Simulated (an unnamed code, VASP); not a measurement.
# W (W wire along [111], 4 atoms a period): VASP beside the unnamed code, part 2 of 2

Wanted: the spread between two codes on one cell, functional and k mesh. Of the first pair: The structure shown is the start of the unnamed-code relaxation below; VASP solves that cell, so the two are compared at the walk's first step.

VASP 6.6.1 and the unnamed code.

So far: The starting structure; the unnamed code: relaxation, PBE; VASP: single point, PBE, start cell, pair 1.

### Step 3. VASP: single point, PBE, start cell, pair 1 (continued)

Level of this step: PBE; plane waves and PAW (W) (VASP).

Numbers of over 12 decimals in the logs are rounded to 6 here.

OUTCAR, selected parts (step 3):

```text
ion  position               nearest neighbor table
   1  0.301  0.500  0.000-   2 2.75   3 2.75   3 3.17   2 3.17
   2  0.500  0.362  0.333-   4 2.75   3 2.75   1 2.75   4 3.17   3 3.17   1 3.17
   3  0.500  0.638  0.667-   2 2.75   4 2.75   1 2.75   4 3.17   1 3.17   2 3.17
   4  0.699  0.500  0.000-   2 2.75   3 2.75   3 3.17   2 3.17

  LATTYP: Found a simple orthorhombic cell.
 ALAT       =     2.7453010000
 B/A-ratio  =     3.4196614506
 C/A-ratio  =     4.1099318435

 Subroutine GETGRP returns: Found  4 space group operations
 (whereof  2 operations were pure point group operations)

The static configuration has the point symmetry C_1h.
 The point group associated with its full space group is C_2h.

 Found     16 irreducible k-points:

   k-points           NKPTS =     16   k-points in BZ     NKDIM =     16   number of bands    NBANDS=     18

   dimension x,y,z NGX =    84 NGY =   70 NGZ =   20
   dimension x,y,z NGXF=   168 NGYF=  140 NGZF=   40

   ENCUT  =  520.0 eV  38.22 Ry    6.18 a.u.  20.98 17.46  5.10*2*pi/ulx,y,z

   NELECT =      24.0000    total number of electrons

 k-points in reciprocal lattice and weights: Automatic mesh
   0.00000000  0.00000000  0.00000000       0.033
   0.00000000  0.00000000  0.03333333       0.067
   0.00000000  0.00000000  0.06666667       0.067
   0.00000000  0.00000000  0.10000000       0.067
   0.00000000  0.00000000  0.13333333       0.067
   0.00000000  0.00000000  0.16666667       0.067
   0.00000000  0.00000000  0.20000000       0.067
   0.00000000  0.00000000  0.23333333       0.067
   0.00000000  0.00000000  0.26666667       0.067
[...]
0.00000000  0.00000000  0.46666667       0.067
   0.00000000  0.00000000  0.50000000       0.033

 average (electrostatic) potential at core
       1 -47.2177       2 -47.5194       3 -47.5192       4 -47.2188

 E-fermi :  -1.5640

 k-point     1 :       0.0000    0.0000    0.0000
  band No.  band energies     occupation
    ...
      8      -3.1230      2.00000
      9      -2.9368      2.00000
     10      -2.4923      2.00000
     11      -2.0827      1.99994
     12      -1.6421      1.65296
     13      -1.4546      0.20145
     14      -1.0040      0.00003
     15      -0.8652      0.00000
     16      -0.7394      0.00000
     17       0.2151      0.00000
    ...

 k-point     2 :       0.0000    0.0000    0.0333
  band No.  band energies     occupation
    ...
      8      -3.0943      2.00000
      9      -2.9357      2.00000
     10      -2.4931      2.00000
     11      -2.1087      1.99996
     12      -1.6347      1.60868
     13      -1.4900      0.37076
     14      -1.0257      0.00004
     15      -0.8741      0.00000
     16      -0.7611      0.00000
     17       0.1632      0.00000
    ...

 k-point     3 :       0.0000    0.0000    0.0667
  band No.  band energies     occupation
    ...
      9      -2.9352      2.00000
     10      -2.4984      2.00000
     11      -2.1853      1.99999
     12      -1.6143      1.46436
     13      -1.5897      1.25140
     14      -1.0902      0.00015
     15      -0.9025      0.00000
     16      -0.8239      0.00000
     17      -0.0320      0.00000
     18       0.2206      0.00000

  Total      -17.2114447     -8.4134403    -16.2224635      0.0000000      1.9636149      0.0000000
  in kB      -94.8288036    -46.3549977    -89.3798769      0.0000000     10.8188041      0.0000000
  external PRESSURE =     -76.8545594 kB  Pullay stress =       0.0000000 kB

  energy-cutoff  :      520.00
  volume of cell :      290.80
      direct lattice vectors                 reciprocal lattice vectors
    11.283000000  0.000000000  0.000000000     0.088628911  0.000000000  0.000000000
     0.000000000  9.388000000  0.000000000     0.000000000  0.106518960  0.000000000
     0.000000000  0.000000000  2.745301000     0.000000000  0.000000000  0.364258783

 POSITION                                       TOTAL-FORCE (eV/Angst)
 -----------------------------------------------------------------------------------
      3.40000      4.69415      0.00000         3.781197      0.000000     -0.000000
      5.64153      3.40000      0.91510         0.000000      3.303130     -0.749226
      5.64153      5.98829      1.83020         0.000000     -3.303130      0.749226
      7.88306      4.69415      0.00000        -3.781197      0.000000     -0.000000
 -----------------------------------------------------------------------------------
    total drift:                               -0.006824      0.003081      0.000126

  FREE ENERGIE OF THE ION-ELECTRON SYSTEM (eV)
  ---------------------------------------------------
  free  energy   TOTEN  =       -40.4041510106 eV

  energy  without entropy=      -40.3277548817  energy(sigma->0) =      -40.36595295

 total charge
# of ion       s       p       d       tot
------------------------------------------
    1        0.682   0.288   3.955   4.925
    2        0.667   0.431   3.913   5.011
    3        0.667   0.431   3.913   5.011
    4        0.682   0.288   3.955   4.925
--------------------------------------------------
tot          2.697   1.439  15.735  19.872

[... 3 further parts left out ...]
```

### Step 4. Differences

Known differences besides the potentials themselves: the data sets hold 56 valence electrons in the unnamed code (on its default PAW (the set named soft_2) files) and 24 in VASP; the cutoff is 420 eV in the unnamed code and 520 eV in VASP. Total energies have different zeros and are not compared.

Forces (eV/Å; atoms numbered as in POSCAR):

```csv
atom,"unnamed code x, y, z","VASP x, y, z"
W1,"3.576, 0.000, 0.000","3.781, 0.000, 0.000"
W2,"0.000, 3.081, -0.716","0.000, 3.303, -0.749"
W3,"0.000, -3.081, 0.716","0.000, -3.303, 0.749"
W4,"-3.576, 0.000, 0.000","-3.781, 0.000, 0.000"
```

The forces differ by 124 meV/Å r.m.s., which is 6.0 % of the r.m.s. force of 2.072 eV/Å (both taken over all components).

### Step 5. The unnamed code: relaxation, PBE

This run makes the geometry at which the two programs are then compared. The cell compared in this pair holds 284.22 Å³, against 290.80 Å³ for the pair before.

The structure compared here is the end of the unnamed-code relaxation.

This is the run of step 2 again, met here at its other cell.

### Step 6. VASP: single point, PBE, cell relaxed in part, pair 2

The same cell, functional, mesh and smearing now go to VASP, with its own data sets.

File INCAR:

```
SYSTEM = W
PREC = Accurate
ENCUT = 600
EDIFF = 1E-06
NELM = 120
ISMEAR = -1
SIGMA = 0.05
LREAL = .FALSE.
ALGO = Normal
GGA = PE
NBANDS = 18
LASPH = .TRUE.
LORBIT = 11
LWAVE = .FALSE.
LCHARG = .FALSE.
ISIF = 2
GGA_COMPAT = .FALSE.
```

File POSCAR:

```
W
1.0
   11.2830000000      0.0000000000      0.0000000000
    0.0000000000      9.3880000000      0.0000000000
    0.0000000000      0.0000000000      2.6832636477
W
4
Direct
    0.3218362045      0.5000156670      0.0000000000
    0.5000025260      0.3702951700      0.2922518657
    0.5000025260      0.6297361640      0.7077481343
    0.6781688475      0.5000156670      0.0000000000
```

File KPOINTS:

```
Automatic mesh
0
Gamma
1 1 30
0 0 0
```

The projector-augmented-wave data sets are W (PBE family, release 64).

Command:

```
> mpirun -np 1 vasp_std
```

Log:

```text
[... set-up lines as in an earlier step ...]
 entering main loop
       N       E                     dE             d eps       ncg     rms          rms(c)
DAV:   1     0.119963179100E+03    0.11996E+03   -0.83106E+03   576   0.108E+03
DAV:   2    -0.256358705619E+02   -0.14560E+03   -0.13634E+03   934   0.179E+02
DAV:   3    -0.455478650321E+02   -0.19912E+02   -0.19507E+02   754   0.746E+01
DAV:   4    -0.464314598537E+02   -0.88359E+00   -0.87798E+00   984   0.149E+01
[...]
DAV:  17    -0.422148709041E+02   -0.58230E-04   -0.15271E-05   702   0.252E-02    0.518E-03
DAV:  18    -0.422148751415E+02   -0.42374E-05   -0.35244E-06   622   0.969E-03    0.254E-03
DAV:  19    -0.422148757391E+02   -0.59757E-06   -0.64711E-07   480   0.491E-03
   1 F= -.42214876E+02 E0= -.42196815E+02  d E =-.361220E-01
```

OUTCAR, selected parts (step 6):

```text
  Total       -2.2330573     -0.7961303     -1.2931112      0.0000000      0.3881341      0.0000000
  in kB      -12.5877882     -4.4878025     -7.2892937      0.0000000      2.1879194      0.0000000
  external PRESSURE =      -8.1216281 kB  Pullay stress =       0.0000000 kB

 POSITION                                       TOTAL-FORCE (eV/Angst)
 -----------------------------------------------------------------------------------
      3.63128      4.69415      0.00000         0.524929     -0.000000      0.000000
      5.64153      3.47633      0.78419         0.000000      0.415718     -0.158987
      5.64153      5.91196      1.89907         0.000000     -0.415718      0.158987
      7.65178      4.69415      0.00000        -0.524929     -0.000000      0.000000
 -----------------------------------------------------------------------------------
    total drift:                               -0.006868      0.003335     -0.000062

  FREE ENERGIE OF THE ION-ELECTRON SYSTEM (eV)
  ---------------------------------------------------
  free  energy   TOTEN  =       -42.2148757391 eV

  energy  without entropy=      -42.1787537018  energy(sigma->0) =      -42.19681472

[... 1 part as in an earlier step ...]

[... 2 further parts left out ...]
[key lines of the parts left out:]
E-fermi :  -1.4713
```

### Step 7. Comparison

What differs besides the data sets and the points named for the pairs above, as far as they apply: the data sets hold 56 valence electrons in the unnamed code (on its default PAW (the set named soft_2) files) and 24 in VASP; the cutoff is 420 eV in the unnamed code and 600 eV in VASP; the unnamed code's pressure holds a Pulay correction, VASP's none. Total energies have different zeros and are not compared.

Both answers:

```csv
quantity,unnamed code,VASP,difference
pressure (GPa),0.02,-0.81,+0.83
```

Forces (eV/Å; atoms numbered as in POSCAR):

```csv
atom,"unnamed code x, y, z","VASP x, y, z"
W1,"0.000, 0.000, 0.000","0.525, 0.000, 0.000"
W2,"0.000, -0.002, 0.000","0.000, 0.416, -0.159"
W3,"0.000, 0.002, 0.000","0.000, -0.416, 0.159"
W4,"0.000, 0.000, 0.000","-0.525, 0.000, 0.000"
```

The forces differ by 282 meV/Å r.m.s., where the r.m.s. force is 0.001 eV/Å in the unnamed code and 0.281 eV/Å in VASP: the atoms lie near their places of rest in the unnamed code, so a percentage would say little (all taken over all components).

### Step 8. Results

```yaml
r_m_s_force_difference_single_point_pbe_start_cell_pair_1: 6.0 % of the r.m.s. force
r_m_s_force_difference_single_point_pbe_cell_relaxed_in_part_pair_2: 100 % of the r.m.s. force
difference_in_pressure_single_point_pbe_cell_relaxed_in_part_pair_2: 0.83 GPa
```

**Reading.** The r.m.s. force difference is 100 % of the r.m.s. force (single point, PBE, cell relaxed in part, pair 2), beyond the 3 % picked in this series as the mark of a large difference. The data sets hold unlike numbers of valence electrons (56 in the unnamed code and 24 in VASP), so part of the differences may come from the potentials. What causes the difference of the single point, PBE, start cell, pair 1 pair stays open here. What causes the difference of the single point, PBE, cell relaxed in part, pair 2 pair stays open here. How closely two codes agree says nothing of how well the functional describes the real material.

[Lines on the potential files, build, host, timing and source positions are cut from VASP's logs without a mark.]

[Logs are printed without paths, hosts, clocks, repeated set-up lines and the standing remarks that a program may print on its own settings, such as how far it seeks lower states.]

[Hosts, paths, dates, database ids (printed as entryN), source tags and the programs' standing remarks are cut or masked in the printed files.]

[VASP runs that did not converge can be left out without a line of their own.]
